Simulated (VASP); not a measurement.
# MoIF in VASP: a series of runs

The runs below take MoIF through single point, with PBE+U.

Everything below comes from runs of VASP 6.6.1. Logs are shortened: lines on timing, memory, paths and dates and some standing lists are left out, and cuts for length are marked.

**1. The cell of the first run**

The cell holds a slab with vacuum, 3 atoms: a = 3.670 Å, b = 3.670 Å, c = 15.960 Å, α = 90.00°, β = 90.00°, γ = 120.00°.

**2. Single point, PBE+U, collinear spin**

The input, INCAR:

```
SYSTEM = MoIF
PREC     = Accurate       ! precision mode
ENCUT    = 520            ! plane-wave cutoff, eV
EDIFF    = 1E-7           ! SCF threshold, eV
ISMEAR   = -1             ! smearing method
SIGMA    = 0.05           ! smearing width, eV
LREAL    = .FALSE.        ! projectors in reciprocal space
LASPH    = .TRUE.         ! aspherical terms in the spheres
NELM     = 150            ! most SCF steps
ALGO     = Normal         ! electronic algorithm
ISIF     = 2              ! what is computed and relaxed
LWAVE    = .FALSE.        ! write WAVECAR
LCHARG   = .TRUE.         ! write CHGCAR
ISPIN    = 2              ! spin polarisation
MAGMOM   = 2 0 0          ! initial moments
LORBIT   = 11             ! projections on sites
LMAXMIX  = 4              ! l up to which the mixer works
LDAU     = .TRUE.         ! DFT+U
LDAUTYPE = 2            
LDAUL    = 2 -1 -1        ! shell
LDAUU    = 1 0 0          ! U, eV
LDAUJ    = 0 0 0        
LDAUPRINT= 1            
GGA      = PE             ! functional
LELF     = .TRUE.         ! ELF
LVHAR    = .TRUE.       
NBANDS   = 25             ! bands
```

The input, KPOINTS:

```
Automatic mesh
0
G
  8 8 1
  0 0 0
```

The input, POSCAR:

```
MoIF
1.0
    3.6703864282      0.0000000000      0.0000000000
   -1.8351932141      3.1786478885      0.0000000000
    0.0000000000      0.0000000000     15.9600000000
Mo F I
1 1 1
Direct
    0.0000000000      0.0000000000      0.5142930823
    0.3333333333      0.6666666667      0.5786032893
    0.6666666667      0.3333333333      0.4071036284
```

Potentials or basis: VASP PAW PBE potentials, release 64 (Mo_sv, F, I).

Started as:

```sh
$ cat potpaw_PBE.64/Mo_sv/POTCAR potpaw_PBE.64/F/POTCAR potpaw_PBE.64/I/POTCAR > POTCAR
$ mpirun -np 1 vasp_std > vasp.out
```

OUTCAR:

```text
SYSTEM = MoIF
   PREC = Accurate
   ENCUT = 520
   EDIFF = 1E-7
   ISMEAR = -1
   LREAL = .FALSE.
   LASPH = .TRUE.
   NELM = 150
   ISIF = 2
   ISPIN = 2
   LORBIT = 11
   GGA = PE

 ion  position               nearest neighbor table
   1  0.000  0.000  0.514-   2 2.35   2 2.35   2 2.35   3 2.72   3 2.72   3 2.72
   2  0.333  0.667  0.579-   1 2.35   1 2.35   1 2.35
   3  0.667  0.333  0.407-   1 2.72   1 2.72   1 2.72

  LATTYP: Found a hexagonal cell.
 ALAT       =     3.6703864282
 C/A-ratio  =     4.3483159913

  Lattice vectors:

 A1 = (   3.6703864282,   0.0000000000,   0.0000000000)
 A2 = (  -1.8351932141,   3.1786478885,   0.0000000000)
 A3 = (   0.0000000000,   0.0000000000,  15.9600000000)

Analysis of symmetry for initial positions (statically):
=====================================================================
 Subroutine PRICEL returns:
 Original cell was already a primitive cell.

 Routine SETGRP: Setting up the symmetry group for a
 hexagonal supercell.

 Subroutine GETGRP returns: Found  6 space group operations
 (whereof  6 operations were pure point group operations)
 out of a pool of 24 trial point group operations.

The static configuration has the point symmetry C_3v.

Analysis of symmetry for dynamics (positions and initial velocities):
=====================================================================
 Subroutine PRICEL returns:
 Original cell was already a primitive cell.

 Routine SETGRP: Setting up the symmetry group for a
 hexagonal supercell.

 Subroutine GETGRP returns: Found  6 space group operations
 (whereof  6 operations were pure point group operations)
 out of a pool of 24 trial point group operations.

The dynamic configuration has the point symmetry C_3v.

Analysis of structural, dynamic, and magnetic symmetry:
=====================================================================
 Subroutine PRICEL returns:
 Original cell was already a primitive cell.

 Routine SETGRP: Setting up the symmetry group for a
 hexagonal supercell.

 Subroutine GETGRP returns: Found  6 space group operations
 (whereof  6 operations were pure point group operations)
 out of a pool of 24 trial point group operations.

The overall configuration has the point symmetry C_3v.

 Subroutine INISYM returns: Found  6 space group operations
 (whereof  6 operations are pure point group operations),
 and found     1 'primitive' translations

----------------------------------------------------------------------------------------

                                     Primitive cell

  volume of cell :     186.2032

  direct lattice vectors                    reciprocal lattice vectors
     3.670386428  0.000000000  0.000000000     0.272450877  0.157299587  0.000000000
    -1.835193214  3.178647889  0.000000000     0.000000000  0.314599174  0.000000000
     0.000000000  0.000000000 15.960000000     0.000000000  0.000000000  0.062656642

  length of vectors
     3.670386428  3.670386428 15.960000000     0.314599174  0.314599174  0.062656642

  position of ions in fractional coordinates (direct lattice)
     0.000000000  0.000000000  0.514293082
     0.333333333  0.666666667  0.578603289
     0.666666667  0.333333333  0.407103628

  ion indices of the primitive-cell ions
   primitive index   ion index
                 1           1
                 2           2
                 3           3

----------------------------------------------------------------------------------------

 KPOINTS: Automatic mesh

[... 62 lines left out ...]
   PSTRESS=    0.0 pullay stress
   NELECT =      28.0000    total number of electrons
   NUPDOWN=      -1.0000    fix difference up-down
   EMIN   =  10.00;   EMAX   =-10.00  energy-range for DOS
   EFERMI =   0.00;   METHOD = LEGACY
   ISMEAR =    -1;   SIGMA  =   0.05  broadening in eV -4-tet -1-fermi 0-gaus
   EFERMI_NEDOS =   21; number of points for ismear=-14 and -15
   IALGO  =     38    algorithm
   IMIX   =      4    mixing-type and parameters
     AMIX     =   0.40;   BMIX     =  1.00
     AMIX_MAG =   1.60;   BMIX_MAG =  1.00
  volume/ion in A,a.u.               =      62.07       418.85
  Fermi-wavevector in a.u.,A,eV,Ry     =   0.870560  1.645119 10.311500  0.757874
  Thomas-Fermi vector in A             =   1.989542
   LORBIT       =     11    0 simple, 1 ext, 2 COOP (PROOUT), +10 PAW based schemes
 LDA+U is selected, type is set to LDAUTYPE =  2
   angular momentum for each species LDAUL =     2   -1   -1
   U (eV)           for each species LDAUU =   1.0  0.0  0.0
   J (eV)           for each species LDAUJ =   0.0  0.0  0.0
   GGA     = PE    functional components
   LHFCALC =     F    Hartree Fock is set to
   AEXX    =    0.0000 exact exchange contribution
   IVDW    =     0    specifies the selected vdW correction
   LEPSILON=     F    determine dielectric tensor
   LRPA    =     F    only Hartree local field effects (RPA)
 spin polarized calculation
  energy-cutoff  :      520.00
  volume of cell :      186.20
 maximum number of plane-waves:      5028
 NGX is ok and might be reduce to    28
   NGX = 13   NGY = 13   NGZ = 59

atom =   1  type =  1  l = 2

 onsite density matrix

spin component  1

  0.6317 -0.0000  0.0000  0.2771 -0.0000
 -0.0000  0.3998 -0.0000 -0.0000  0.2771
  0.0000 -0.0000  0.8219 -0.0000 -0.0000
  0.2771 -0.0000 -0.0000  0.3998 -0.0000
 -0.0000  0.2771 -0.0000 -0.0000  0.6317

spin component  2

  0.1968  0.0000 -0.0000  0.0769  0.0000
  0.0000  0.2691 -0.0000  0.0000  0.0769
 -0.0000 -0.0000  0.1545  0.0000 -0.0000
  0.0769  0.0000  0.0000  0.2691  0.0000
  0.0000  0.0769 -0.0000  0.0000  0.1968

 occupancies and eigenvectors

  o =  0.1480  v =  0.0000  0.0000  0.0000  0.0000  0.0000  0.0000 -0.5359  0.0000 -0.0000  0.8443      0.0000  0.0000  0.0000  0.0000  0.0000  0.0000  0.0000  0.0000  0.0000  0.0000
  o =  0.1480  v =  0.0000  0.0000  0.0000  0.0000  0.0000 -0.8443 -0.0000  0.0000  0.5359  0.0000      0.0000  0.0000  0.0000  0.0000  0.0000  0.0000  0.0000  0.0000  0.0000  0.0000
  o =  0.1545  v =  0.0000  0.0000  0.0000  0.0000  0.0000  0.0000 -0.0000 -1.0000 -0.0000  0.0000      0.0000  0.0000  0.0000  0.0000  0.0000  0.0000  0.0000  0.0000  0.0000  0.0000
  o =  0.2154  v =  0.0000  0.8325 -0.0000  0.0000 -0.5540  0.0000  0.0000  0.0000  0.0000  0.0000      0.0000  0.0000  0.0000  0.0000  0.0000  0.0000  0.0000  0.0000  0.0000  0.0000
  o =  0.2154  v =  0.5540  0.0000 -0.0000 -0.8325  0.0000  0.0000  0.0000  0.0000  0.0000  0.0000      0.0000  0.0000  0.0000  0.0000  0.0000  0.0000  0.0000  0.0000  0.0000  0.0000
  o =  0.3179  v =  0.0000  0.0000  0.0000  0.0000  0.0000  0.0000  0.8443 -0.0000  0.0000  0.5359      0.0000  0.0000  0.0000  0.0000  0.0000  0.0000  0.0000  0.0000  0.0000  0.0000
  o =  0.3179  v =  0.0000  0.0000  0.0000  0.0000  0.0000 -0.5359  0.0000 -0.0000 -0.8443  0.0000      0.0000  0.0000  0.0000  0.0000  0.0000  0.0000  0.0000  0.0000  0.0000  0.0000
  o =  0.8162  v =  0.0000  0.5540  0.0000  0.0000  0.8325  0.0000  0.0000  0.0000  0.0000  0.0000      0.0000  0.0000  0.0000  0.0000  0.0000  0.0000  0.0000  0.0000  0.0000  0.0000
  o =  0.8162  v = -0.8325  0.0000 -0.0000 -0.5540  0.0000  0.0000  0.0000  0.0000  0.0000  0.0000      0.0000  0.0000  0.0000  0.0000  0.0000  0.0000  0.0000  0.0000  0.0000  0.0000
  o =  0.8219  v =  0.0000 -0.0000  1.0000 -0.0000 -0.0000  0.0000  0.0000  0.0000  0.0000  0.0000      0.0000  0.0000  0.0000  0.0000  0.0000  0.0000  0.0000  0.0000  0.0000  0.0000

 number of electron      27.9999997 magnetization       2.0018884

 Free energy of the ion-electron system (eV)
  ---------------------------------------------------
  ext. energy  EPLUGINS =         0.00000000
  ---------------------------------------------------
  free energy    TOTEN  =       -14.34775488 eV

  energy without entropy =      -14.33729291  energy(sigma->0) =      -14.34252389

 E-fermi :   0.2398     XC(G=0):  -3.9993

 val. band max:        0.2069787281   @ k =   0.3750   0.2500   0.0000
 cond. band min:       0.2777440460   @ k =   0.0000   0.0000   0.0000
 fundamental gap:      0.0707653179
 Fermi energy:         0.2398277471

 spin component 1

 k-point     1 :       0.0000    0.0000    0.0000
  band No.  band energies     occupation
      1     -61.9056      1.00000
      2     -36.1107      1.00000
      3     -36.0373      1.00000
      4     -36.0373      1.00000
      5     -24.4080      1.00000
      6     -15.3685      1.00000
[... 269 lines left out ...]
     24       7.9145      0.00000
     25       8.0700      0.00000
 Fermi energy:         0.2398277471

 spin component 2

 k-point     1 :       0.0000    0.0000    0.0000
  band No.  band energies     occupation
      1     -60.7434      1.00000
      2     -34.8722      1.00000
      3     -34.7378      1.00000
      4     -34.7378      1.00000
      5     -24.3372      1.00000
      6     -15.3570      1.00000
[... 269 lines left out ...]
     24       8.1248      0.00000
     25       8.1521      0.00000

------------------------ aborting loop because EDIFF is reached ----------------------------------------

  FORCE on cell =-STRESS in cart. coord.  units (eV):
  Direction    XX          YY          ZZ          XY          YZ          ZX
  --------------------------------------------------------------------------------------
  -------------------------------------------------------------------------------------
  Total        0.0441882      0.0441882      0.0659559      0.0000000      0.0000000      0.0000000
  in kB        0.3802159      0.3802159      0.5675144      0.0000000      0.0000000      0.0000000
  external PRESSURE =       0.4426487 kB  Pullay stress =       0.0000000 kB

 VOLUME and BASIS-vectors are now :
 -----------------------------------------------------------------------------
  energy-cutoff  :      520.00
  volume of cell :      186.20
      direct lattice vectors                 reciprocal lattice vectors
     3.670386428  0.000000000  0.000000000     0.272450877  0.157299587  0.000000000
    -1.835193214  3.178647889  0.000000000     0.000000000  0.314599174  0.000000000
     0.000000000  0.000000000 15.960000000     0.000000000  0.000000000  0.062656642

 POSITION                                       TOTAL-FORCE (eV/Angst)
 -----------------------------------------------------------------------------------
      0.00000      0.00000      8.20812         0.000000     -0.000000     -0.006643
     -0.00000      2.11910      9.23451        -0.000000      0.000000      0.048360
      1.83519      1.05955      6.49737         0.000000     -0.000000     -0.041717
 -----------------------------------------------------------------------------------
    total drift:                                0.000001     -0.000001     -0.001015

  FREE ENERGIE OF THE ION-ELECTRON SYSTEM (eV)
  ---------------------------------------------------
  free  energy   TOTEN  =       -14.3477548770 eV

  energy  without entropy=      -14.3372929063  energy(sigma->0) =      -14.34252389

 total charge

# of ion       s       p       d       tot
------------------------------------------
    1        2.170   6.066   3.931  12.167
    2        1.733   4.312   0.000   6.045
    3        1.507   2.781   0.072   4.360
--------------------------------------------------
tot          5.410  13.159   4.003  22.572

 magnetization (x)

# of ion       s       p       d       tot
------------------------------------------
    1        0.015   0.012   1.787   1.814
    2        0.001   0.033   0.000   0.034
    3       -0.002  -0.017  -0.001  -0.020
--------------------------------------------------
tot          0.014   0.028   1.786   1.828
```

Wall time 2.6 min (1 thread of Intel Xeon Platinum 8488C (Sapphire Rapids), shared host); peak memory 0.4 GiB.

Results:

```
Free energy                                           : -14.3478 eV
Largest force                                         : 0.048 eV/Å
Band gap on the k mesh                                : zero (filled and empty bands overlap)
Net moment                                            : 2.00 μB per cell
Site moments                                          : Mo +1.81; F +0.03; I -0.02 μB
Valence electrons inside the program's atomic spheres : Mo 12.17; F 6.04; I 4.36
```

Forces on the atoms (eV/Å):
```
Mo   0.000  0.000 -0.007
F    0.000  0.000  0.048
I    0.000  0.000 -0.042
```

Eigenvalues of the final occupation matrices:
```tsv
site	spin	trace	eigenvalues
site 1 d	1	2.88	0.22 0.22 0.82 0.82 0.82
site 1 d	2	1.09	0.15 0.15 0.15 0.32 0.32
```

Caveat: spin-orbit coupling is left out, which moves the levels of the heavy elements.

**3. Single point, PBE+U, collinear spin**

This run uses another cell than the first one.

The input, INCAR:

```
SYSTEM = MoIF
ALGO     = Normal         ! electronic algorithm
EDIFF    = 1E-6           ! SCF threshold, eV
ENCUT    = 520            ! plane-wave cutoff, eV
GGA      = PE             ! functional
ISIF     = 2              ! what is computed and relaxed
ISMEAR   = -1             ! smearing method
ISPIN    = 2              ! spin polarisation
LASPH    = .True.         ! aspherical terms in the spheres
LCHARG   = .True.         ! write CHGCAR
LDAU     = .True.         ! DFT+U
LDAUJ    = 0 0 0        
LDAUL    = 2 -1 -1        ! shell
LDAUPRINT= 1            
LDAUTYPE = 2            
LDAUU    = 1 0 0          ! U, eV
LELF     = .True.         ! ELF
LMAXMIX  = 4              ! l up to which the mixer works
LORBIT   = 11             ! projections on sites
LREAL    = .False.        ! projectors in reciprocal space
LVHAR    = .True.       
LWAVE    = .False.        ! write WAVECAR
MAGMOM   = 2 0 0          ! initial moments
NBANDS   = 25             ! bands
NELM     = 150            ! most SCF steps
PREC     = Accurate       ! precision mode
SIGMA    = 0.05           ! smearing width, eV
```

The input, KPOINTS:

```
k-points
0
Gamma
  8 8 1
  0 0 0
```

The input, POSCAR:

```
MoIF
1.0
    3.6863725255      0.0000000000      0.0000000000
   -1.8431862628      3.1924922549      0.0000000000
    0.0000000000      0.0000000000     15.9600000000
Mo F I
1 1 1
Direct
    0.0000000000      0.0000000000      0.5141807497
    0.3333333333      0.6666666667      0.5778896507
    0.6666666667      0.3333333333      0.4079295997
```

Potentials or basis: VASP PAW PBE potentials, release 64 (Mo_sv, F, I).

Started as:

```sh
$ cat potpaw_PBE.64/Mo_sv/POTCAR potpaw_PBE.64/F/POTCAR potpaw_PBE.64/I/POTCAR > POTCAR
$ mpirun -np 1 vasp_std > vasp.out
```

OUTCAR:

```text
SYSTEM = MoIF
   EDIFF = 1E-6
   ENCUT = 520
   GGA = PE
   ISIF = 2
   ISMEAR = -1
   ISPIN = 2
   LASPH = .True.
   LORBIT = 11
   LREAL = .False.
   NELM = 150
   PREC = Accurate

 ion  position               nearest neighbor table
   1  0.000  0.000  0.514-   2 2.36   2 2.36   2 2.36   3 2.72   3 2.72   3 2.72
   2  0.333  0.667  0.578-   1 2.36   1 2.36   1 2.36
   3  0.667  0.333  0.408-   1 2.72   1 2.72   1 2.72

  LATTYP: Found a hexagonal cell.
 ALAT       =     3.6863725255
 C/A-ratio  =     4.3294593505

  Lattice vectors:

[... 800 lines left out ...]
  energy-cutoff  :      520.00
  volume of cell :      187.83
      direct lattice vectors                 reciprocal lattice vectors
     3.686372525  0.000000000  0.000000000     0.271269383  0.156617451  0.000000000
    -1.843186263  3.192492255  0.000000000     0.000000000  0.313234902  0.000000000
     0.000000000  0.000000000 15.960000000     0.000000000  0.000000000  0.062656642

 POSITION                                       TOTAL-FORCE (eV/Angst)
 -----------------------------------------------------------------------------------
      0.00000      0.00000      8.20632         0.000000      0.000000     -0.003117
     -0.00000      2.12833      9.22312        -0.000000     -0.000000      0.052385
      1.84319      1.06416      6.51056         0.000000      0.000000     -0.049268
 -----------------------------------------------------------------------------------
    total drift:                                0.000001     -0.000001     -0.001107

  FREE ENERGIE OF THE ION-ELECTRON SYSTEM (eV)
  ---------------------------------------------------
  free  energy   TOTEN  =       -14.3472112067 eV

  energy  without entropy=      -14.3366574140  energy(sigma->0) =      -14.34193431

 total charge

# of ion       s       p       d       tot
------------------------------------------
    1        2.170   6.066   3.931  12.168
    2        1.733   4.311   0.000   6.045
    3        1.507   2.782   0.072   4.360
--------------------------------------------------
tot          5.411  13.159   4.003  22.573

 magnetization (x)

# of ion       s       p       d       tot
------------------------------------------
    1        0.015   0.012   1.786   1.814
    2        0.001   0.033   0.000   0.034
    3       -0.002  -0.019  -0.001  -0.021
--------------------------------------------------
tot          0.014   0.026   1.786   1.826
```

OSZICAR:

```text
N       E                     dE             d eps       ncg     rms          rms(c)
DAV:   1     0.189089928176E+03    0.18909E+03   -0.14167E+04  1208   0.897E+02
DAV:   2    -0.804262328022E+00   -0.18989E+03   -0.17876E+03  1237   0.223E+02
[... 17 lines left out ...]
DAV:  20    -0.143471768951E+02   -0.37402E-04   -0.97772E-07   917   0.370E-03    0.113E-03
DAV:  21    -0.143472008189E+02   -0.23924E-04   -0.97421E-07   920   0.285E-03    0.131E-03
DAV:  22    -0.143472039073E+02   -0.30884E-05   -0.93375E-08   915   0.105E-03    0.822E-04
DAV:  23    -0.143472091157E+02   -0.52083E-05   -0.14997E-07   845   0.119E-03    0.252E-04
DAV:  24    -0.143472106629E+02   -0.15473E-05   -0.33151E-08   857   0.681E-04    0.140E-04
DAV:  25    -0.143472112067E+02   -0.54376E-06   -0.65421E-09   787   0.326E-04
   1 F= -.14347211E+02 E0= -.14341934E+02  d E =-.105538E-01  mag=     2.0016
```

It took 2.3 min on 1 thread of Intel Xeon Platinum 8488C (Sapphire Rapids), shared host; peak memory 0.4 GiB.

What came out:

```yaml
Free_energy: -14.3472 eV
Largest_force: 0.052 eV/Å
Band_gap_on_the_k_mesh: zero (filled and empty bands overlap)
Net_moment: 2.00 μB per cell
Site_moments: Mo +1.81; F +0.03; I -0.02 μB
Valence_electrons_inside_the_program's_atomic_spheres: Mo 12.17; F 6.04; I 4.36
```

Forces in eV/Å, atoms in the order of the input:
```
Mo   0.000  0.000 -0.003
F    0.000  0.000  0.052
I    0.000  0.000 -0.049
```

Eigenvalues of the final occupation matrices:
```csv
site,spin,trace,eigenvalues
site 1 d,1,2.88,0.22 0.22 0.81 0.81 0.82
site 1 d,2,1.09,0.14 0.15 0.15 0.32 0.32
```

Caveat: spin-orbit coupling is left out, which moves the levels of the heavy elements.
